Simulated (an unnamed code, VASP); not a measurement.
# AlGaAs2: VASP beside the unnamed code, part 2 of 2

Aim: how closely do two programs agree when they are given the same cell, functional and k mesh? Of the first pair: The structure shown is the start of the unnamed-code relaxation below; VASP solves that cell, so the two are compared at the walk's first step.

VASP 6.6.1 and the unnamed code.

So far: The starting structure; the unnamed code: relaxation, LDA.

## (3) VASP: single point, LDA, start cell, pair 1

Level of this step: LDA; plane waves and PAW (Al, As, Ga_d) (VASP).

The same cell, functional (in two slightly different forms), mesh and smearing now go to VASP, with its own data sets.

Lines of VASP's logs that name or quote its potential files are left out.

The input, INCAR:

```
SYSTEM = AlGaAs2
PREC = Accurate
ENCUT = 400
EDIFF = 1E-06
NELM = 120
ISMEAR = -1
SIGMA = 0.02
LREAL = .FALSE.
ALGO = Normal
GGA = CA
NBANDS = 68
LORBIT = 11
LWAVE = .FALSE.
LCHARG = .FALSE.
ISIF = 2
LASPH = .TRUE.
GGA_COMPAT = .FALSE.
EFERMI = MIDGAP
KPAR = 4
```

The input, POSCAR:

```
AlGaAs2
1.0
    4.0027900000      0.0000000000      0.0000000000
    0.0000000000      4.0027900000      0.0000000000
    0.0000000000      0.0000000000     22.6133800000
Al As Ga
4 8 4
Direct
    0.0000000000      0.0000000000      0.0000000000
    0.5000000000      0.5000000000      0.1251648360
    0.0000000000      0.0000000000      0.2503296721
    0.5000000000      0.5000000000      0.3754945081
    0.5000000000      0.0000000000      0.0625824180
    0.0000000000      0.5000000000      0.1877472541
    0.5000000000      0.0000000000      0.3129120901
    0.0000000000      0.5000000000      0.4380769261
    0.5000000000      0.0000000000      0.5630769040
    0.0000000000      0.5000000000      0.6879121122
    0.5000000000      0.0000000000      0.8127472762
    0.0000000000      0.5000000000      0.9375823959
    0.0000000000      0.0000000000      0.5006593442
    0.5000000000      0.5000000000      0.6254945081
    0.0000000000      0.0000000000      0.7503296721
    0.5000000000      0.5000000000      0.8751648360
```

The input, KPOINTS:

```
Automatic mesh
0
Gamma
6 6 1
0 0 0
```

PAW data sets: Al, As and Ga_d (LDA family, release 64).

The run is started by

```bash
$ mpirun -np 4 vasp_std
```

Numbers of over 12 decimals in the logs are rounded to 6 here.

The program printed:

```text
[banner, memory and clock lines left out]
running    4 mpi-ranks, on    1 nodes
 distrk:  each k-point on    1 cores,    4 groups
 distr:  one band on    1 cores,    1 groups

 POSCAR found type information on POSCAR AlAsGa
 POSCAR found :  3 types and      16 ions
 LDA part: xc-table for (Slater(with rela. corr.)+CA(PZ))
 , standard interpolation
 POSCAR, INCAR and KPOINTS ok, starting setup
 FFT: planning ... GRIDC
 FFT: planning ... GRID_SOFT
 FFT: planning ... GRID
 WAVECAR not read
 entering main loop
       N       E                     dE             d eps       ncg     rms          rms(c)
DAV:   1     0.766538953178E+03    0.76654E+03   -0.36249E+04  2240   0.146E+03
DAV:   2     0.526603749512E+02   -0.71388E+03   -0.68052E+03  2528   0.400E+02
DAV:   3    -0.732082795292E+02   -0.12587E+03   -0.12091E+03  2564   0.141E+02
DAV:   4    -0.823822773778E+02   -0.91740E+01   -0.90695E+01  2776   0.385E+01
DAV:   5    -0.826922299259E+02   -0.30995E+00   -0.30909E+00  2888   0.706E+00    0.913E+00
DAV:   6    -0.809148038719E+02    0.17774E+01   -0.23768E+00  2932   0.106E+01    0.506E+00
DAV:   7    -0.805505944981E+02    0.36421E+00   -0.20514E+00  2608   0.400E+00    0.136E+00
DAV:   8    -0.805225265815E+02    0.28068E-01   -0.23092E-01  2780   0.331E+00    0.381E-01
DAV:   9    -0.805223409140E+02    0.18567E-03   -0.21631E-02  2896   0.141E+00    0.128E-01
DAV:  10    -0.805225538820E+02   -0.21297E-03   -0.34223E-03  2632   0.489E-01    0.649E-02
DAV:  11    -0.805226362106E+02   -0.82329E-04   -0.50341E-04  3064   0.263E-01    0.298E-02
DAV:  12    -0.805226534917E+02   -0.17281E-04   -0.12367E-04  2924   0.883E-02    0.116E-02
DAV:  13    -0.805226556820E+02   -0.21903E-05   -0.18638E-05  2632   0.238E-02    0.495E-03
DAV:  14    -0.805226554469E+02    0.23508E-06   -0.28310E-06  1900   0.337E-02
   1 F= -.80522655E+02 E0= -.80522655E+02  d E =-.368638E-11
```

From OUTCAR (step 3):

```text
ion  position               nearest neighbor table
   1  0.000  0.000  0.000-  12 2.45  12 2.45   5 2.45   5 2.45
   2  0.500  0.500  0.125-   5 2.45   5 2.45   6 2.45   6 2.45
   3  0.000  0.000  0.250-   6 2.45   7 2.45   6 2.45   7 2.45
   4  0.500  0.500  0.375-   7 2.45   7 2.45   8 2.45   8 2.45
   5  0.500  0.000  0.063-   1 2.45   1 2.45   2 2.45   2 2.45
   6  0.000  0.500  0.188-   3 2.45   3 2.45   2 2.45   2 2.45
   7  0.500  0.000  0.313-   3 2.45   4 2.45   4 2.45   3 2.45
   8  0.000  0.500  0.438-   4 2.45   4 2.45  13 2.45  13 2.45
   9  0.500  0.000  0.563-  13 2.45  13 2.45  14 2.45  14 2.45
  10  0.000  0.500  0.688-  15 2.45  15 2.45  14 2.45  14 2.45
  11  0.500  0.000  0.813-  16 2.45  16 2.45  15 2.45  15 2.45
  12  0.000  0.500  0.938-  16 2.45  16 2.45   1 2.45   1 2.45
  13  0.000  0.000  0.501-   9 2.45   9 2.45   8 2.45   8 2.45
  14  0.500  0.500  0.625-   9 2.45   9 2.45  10 2.45  10 2.45
  15  0.000  0.000  0.750-  10 2.45  10 2.45  11 2.45  11 2.45
  16  0.500  0.500  0.875-  11 2.45  11 2.45  12 2.45  12 2.45

  LATTYP: Found a simple tetragonal cell.
 ALAT       =     4.0027900000
 C/A-ratio  =     5.6494045403

 Subroutine GETGRP returns: Found  4 space group operations
 (whereof  4 operations were pure point group operations)

The static configuration has the point symmetry C_2v.

 Found     16 irreducible k-points:

   k-points           NKPTS =     16   k-points in BZ     NKDIM =     16   number of bands    NBANDS=     68

   dimension x,y,z NGX =    28 NGY =   28 NGZ =  150
   dimension x,y,z NGXF=    56 NGYF=   56 NGZF=  300

   ENCUT  =  400.0 eV  29.40 Ry    5.42 a.u.   6.53  6.53 36.88*2*pi/ulx,y,z

   NELECT =     104.0000    total number of electrons

 k-points in reciprocal lattice and weights: Automatic mesh
   0.00000000  0.00000000  0.00000000       0.028
   0.16666667  0.00000000  0.00000000       0.056
   0.00000000  0.16666667  0.00000000       0.056
   0.33333333  0.00000000  0.00000000       0.056
   0.00000000  0.33333333  0.00000000       0.056
   0.50000000  0.00000000  0.00000000       0.028
   0.00000000  0.50000000  0.00000000       0.028
   0.16666667  0.16666667  0.00000000       0.111
   0.33333333  0.16666667  0.00000000       0.111
[...]
-0.33333333  0.50000000  0.00000000       0.056
   0.50000000  0.50000000  0.00000000       0.028

 average (electrostatic) potential at core
       1 -74.5792       2 -74.6242       3 -74.6242       4 -74.5779       5 -53.2457
       6 -53.2471       7 -53.2460       8 -53.3832       9 -53.5533      10 -53.5522
      11 -53.5533      12 -53.3900      13 -67.3116      14 -67.2872      15 -67.2875
      16 -67.3159

 E-fermi :   4.3182

 k-point     1 :       0.0000    0.0000    0.0000
  band No.  band energies     occupation
    ...
     48       3.2175      2.00000
     49       3.2179      2.00000
     50       3.7984      2.00000
     51       3.8402      2.00000
     52       3.8402      2.00000
     53       4.7961      0.00000
     54       5.0288      0.00000
     55       5.2902      0.00000
     56       5.4179      0.00000
     57       5.6586      0.00000
    ...

 k-point     2 :       0.1667    0.0000    0.0000
  band No.  band energies     occupation
    ...
     48       3.1634      2.00000
     49       3.2321      2.00000
     50       3.3778      2.00000
     51       3.4305      2.00000
     52       3.7503      2.00000
     53       5.4653      0.00000
     54       5.7030      0.00000
     55       5.8089      0.00000
     56       5.8545      0.00000
     57       5.9237      0.00000
    ...

 k-point     3 :       0.0000    0.1667    0.0000
  band No.  band energies     occupation
    ...
     48       3.1637      2.00000
     49       3.2317      2.00000
     50       3.3780      2.00000
     51       3.4300      2.00000
     52       3.7503      2.00000
     53       5.4675      0.00000
     54       5.7006      0.00000
     55       5.8103      0.00000
     56       5.8522      0.00000
     57       5.9231      0.00000
    ...

  Total       -3.0663700     -3.0650973     -3.3476134      0.0000000      0.0000000      0.0000000
  in kB      -13.5595118    -13.5538838    -14.8031721      0.0000000      0.0000000      0.0000000
  external PRESSURE =     -13.9721892 kB  Pullay stress =       0.0000000 kB

  energy-cutoff  :      400.00
  volume of cell :      362.32
      direct lattice vectors                 reciprocal lattice vectors
     4.002790000  0.000000000  0.000000000     0.249825747  0.000000000  0.000000000
     0.000000000  4.002790000  0.000000000     0.000000000  0.249825747  0.000000000
     0.000000000  0.000000000 22.613380000     0.000000000  0.000000000  0.044221607

 POSITION                                       TOTAL-FORCE (eV/Angst)
 -----------------------------------------------------------------------------------
      0.00000      0.00000      0.00000         0.000000      0.000000     -0.009858
      2.00140      2.00140      2.83040         0.000000      0.000000     -0.000157
      0.00000      0.00000      5.66080         0.000000      0.000000     -0.000087
      2.00140      2.00140      8.49120         0.000000      0.000000      0.036517
      2.00140      0.00000      1.41520         0.000000      0.000000     -0.003207
      0.00000      2.00140      4.24560         0.000000      0.000000      0.000087
      2.00140      0.00000      7.07600         0.000000      0.000000      0.003794
      0.00000      2.00140      9.90640         0.000000      0.000000      0.021130
      2.00140      0.00000     12.73307         0.000000      0.000000      0.004470
      0.00000      2.00140     15.55602         0.000000      0.000000      0.000109
      2.00140      0.00000     18.37896         0.000000      0.000000     -0.006835
      0.00000      2.00140     21.20191         0.000000      0.000000     -0.020762
      0.00000      0.00000     11.32160         0.000000      0.000000      0.013687
      2.00140      2.00140     14.14454         0.000000      0.000000     -0.005410
      0.00000      0.00000     16.96749         0.000000      0.000000      0.004788
      2.00140      2.00140     19.79043         0.000000      0.000000     -0.038266
 -----------------------------------------------------------------------------------
    total drift:                                0.000000      0.000000      0.000346

  FREE ENERGIE OF THE ION-ELECTRON SYSTEM (eV)
  ---------------------------------------------------
  free  energy   TOTEN  =       -80.5226554469 eV

  energy  without entropy=      -80.5226554469  energy(sigma->0) =      -80.52265545

 total charge
# of ion       s       p       d       tot
------------------------------------------
    1        0.413   0.377   0.000   0.789
    2        0.411   0.375   0.000   0.786
    3        0.411   0.375   0.000   0.786
    4        0.412   0.376   0.000   0.789
    5        1.203   1.689   0.024   2.916
    6        1.202   1.690   0.024   2.916
    7        1.203   1.689   0.024   2.916
    8        1.209   1.642   0.028   2.879
    9        1.217   1.594   0.031   2.842
   10        1.217   1.594   0.031   2.842
   11        1.217   1.595   0.031   2.842
   12        1.209   1.644   0.028   2.880
   13        0.891   0.801   9.993  11.686
   14        0.893   0.806   9.993  11.692
   15        0.893   0.806   9.993  11.692
   16        0.891   0.803   9.994  11.687
--------------------------------------------------
tot         14.892  17.853  40.193  72.939

[... 3 further parts left out ...]
```

The run ends at a pressure of -1.40 GPa, with forces up to 0.038 eV/Å.

## (4) Side by side

Known differences besides the potentials themselves: the two LDA forms differ slightly; the data sets hold 184 valence electrons in the unnamed code (on its default PAW (the set named soft_2) files) and 104 in VASP; the cutoff is 420 eV in the unnamed code and 400 eV in VASP; VASP's log shows a relativistic correction to its local exchange, the unnamed code's none. Total energies have different zeros and are not compared.

The largest component of a force difference here is 3 meV/Å.

## (5) the unnamed code: relaxation, LDA

This run makes the geometry at which the two programs are then compared. The cell compared in this pair holds 356.78 Å³, against 362.32 Å³ for the pair before.

The structure compared here is the end of the unnamed-code relaxation.

This is the run of step 2 again, met here at its other cell.

## (6) VASP: single point, LDA, cell relaxed in part, pair 2

The same cell, functional (in two slightly different forms), mesh and smearing now go to VASP, with its own data sets.

Edit INCAR of step 3 so:

```diff
@@ -2,3 +2,3 @@
 PREC = Accurate
-ENCUT = 400
+ENCUT = 500
 EDIFF = 1E-06
```

The input, POSCAR:

```
AlGaAs2
1.0
    4.0027900669      0.0000000000      0.0000000000
    0.0000000000      4.0027900669      0.0000000000
    0.0000000000      0.0000000000     22.2675857311
Al As Ga
4 8 4
Direct
    0.0000000000      0.0000000000      0.9995189638
    0.5000000000      0.5000000000      0.1250447078
    0.0000000000      0.0000000000      0.2506135873
    0.5000000000      0.5000000000      0.3761354435
    0.5000000000      0.0000000000      0.0622639821
    0.0000000000      0.5000000000      0.1878292952
    0.5000000000      0.0000000000      0.3133920897
    0.0000000000      0.5000000000      0.4386846326
    0.5000000000      0.0000000000      0.5634078210
    0.0000000000      0.5000000000      0.6878309609
    0.5000000000      0.0000000000      0.8122549567
    0.0000000000      0.5000000000      0.9369738462
    0.0000000000      0.0000000000      0.5011605947
    0.5000000000      0.5000000000      0.6256064036
    0.0000000000      0.0000000000      0.7500561619
    0.5000000000      0.5000000000      0.8745013062
```

KPOINTS is that of step 3.

The run is started by

```bash
$ mpirun -np 4 vasp_std
```

The program printed:

```text
[... set-up lines as in an earlier step ...]
 entering main loop
       N       E                     dE             d eps       ncg     rms          rms(c)
DAV:   1     0.868282350062E+03    0.86828E+03   -0.40705E+04  1432   0.168E+03
DAV:   2     0.781716818529E+02   -0.79011E+03   -0.74934E+03  1560   0.480E+02
DAV:   3    -0.713216849146E+02   -0.14949E+03   -0.14241E+03  1600   0.155E+02
DAV:   4    -0.823817581557E+02   -0.11060E+02   -0.10939E+02  1732   0.433E+01
[...]
DAV:  11    -0.805454003310E+02   -0.86914E-04   -0.50178E-04  2008   0.103E-01    0.260E-02
DAV:  12    -0.805454028716E+02   -0.25407E-05   -0.25973E-05  1700   0.380E-02    0.113E-02
DAV:  13    -0.805454025139E+02    0.35774E-06   -0.57472E-06  1620   0.264E-02
   1 F= -.80545403E+02 E0= -.80545403E+02  d E =-.617946E-12
```

Parts of OUTCAR (step 6):

```text
  Total       -1.0638836     -1.0638836      0.6591299      0.0000000      0.0000000      0.0000000
  in kB       -4.7775578     -4.7775578      2.9599394      0.0000000      0.0000000      0.0000000
  external PRESSURE =      -2.1983921 kB  Pullay stress =       0.0000000 kB

 POSITION                                       TOTAL-FORCE (eV/Angst)
 -----------------------------------------------------------------------------------
      0.00000      0.00000     22.25687         0.000000      0.000000     -0.002359
      2.00140      2.00140      2.78444         0.000000      0.000000      0.000835
      0.00000      0.00000      5.58056         0.000000      0.000000     -0.000835
      2.00140      2.00140      8.37563         0.000000      0.000000      0.002359
      2.00140      0.00000      1.38647         0.000000      0.000000     -0.000070
      0.00000      2.00140      4.18250         0.000000      0.000000     -0.000000
      2.00140      0.00000      6.97849         0.000000      0.000000      0.000070
      0.00000      2.00140      9.76845         0.000000      0.000000      0.001223
      2.00140      0.00000     12.54573         0.000000      0.000000     -0.000249
      0.00000      2.00140     15.31633         0.000000      0.000000      0.000000
      2.00140      0.00000     18.08696         0.000000      0.000000      0.000249
      0.00000      2.00140     20.86415         0.000000      0.000000     -0.001223
      0.00000      0.00000     11.15964         0.000000      0.000000      0.001606
      2.00140      2.00140     13.93074         0.000000      0.000000     -0.000555
      0.00000      0.00000     16.70194         0.000000      0.000000      0.000555
      2.00140      2.00140     19.47303         0.000000      0.000000     -0.001606
 -----------------------------------------------------------------------------------
    total drift:                                0.000000      0.000000     -0.241053

  FREE ENERGIE OF THE ION-ELECTRON SYSTEM (eV)
  ---------------------------------------------------
  free  energy   TOTEN  =       -80.5454025139 eV

  energy  without entropy=      -80.5454025139  energy(sigma->0) =      -80.54540251

[... 3 further parts left out ...]
[key lines of the parts left out:]
E-fermi :   4.5037
```

The run ends at a pressure of -0.22 GPa, with forces up to 0.0024 eV/Å.

## (7) Side by side

What differs besides the data sets and the points named for the pairs above, as far as they apply: the data sets hold 184 valence electrons in the unnamed code (on its default PAW (the set named soft_2) files) and 104 in VASP; the cutoff is 420 eV in the unnamed code and 500 eV in VASP; the unnamed code's pressure holds a Pulay correction, VASP's none. Total energies have different zeros and are not compared.

Compared:

| quantity | unnamed code | VASP | difference |
| --- | --- | --- | --- |
| pressure (GPa) | -0.52 | -0.22 | -0.30 |
| gap on the k mesh (eV) | 0.993 | 1.015 | -0.022 |

A gap on the mesh is an upper bound, since the band edges may lie between its points.

## (8) Summary of results

```yaml
r_m_s_force_difference_single_point_lda_start_cell_pair_1: 0.69 meV/Å
difference_in_gap_on_the_k_mesh_single_point_lda_cell_relaxed_in_part_pair_2: -0.022 eV
```

In words: The difference in gap on the k mesh is -0.022 eV (single point, LDA, cell relaxed in part, pair 2), within the 0.08 eV picked in this series as the mark of a large difference. The data sets hold unlike numbers of valence electrons (184 in the unnamed code and 104 in VASP), so part of the differences may come from the potentials. How closely two codes agree says nothing of how well the functional describes the real material.

[Lines on the potential files, build, host, timing and source positions are cut from VASP's logs without a mark.]

[Logs are printed without paths, hosts, clocks, repeated set-up lines and the standing remarks that a program may print on its own settings, such as how far it seeks lower states.]

[Hosts, paths, dates, database ids (printed as entryN), source tags and the programs' standing remarks are cut or masked in the printed files.]

[VASP runs that did not converge can be left out without a line of their own.]
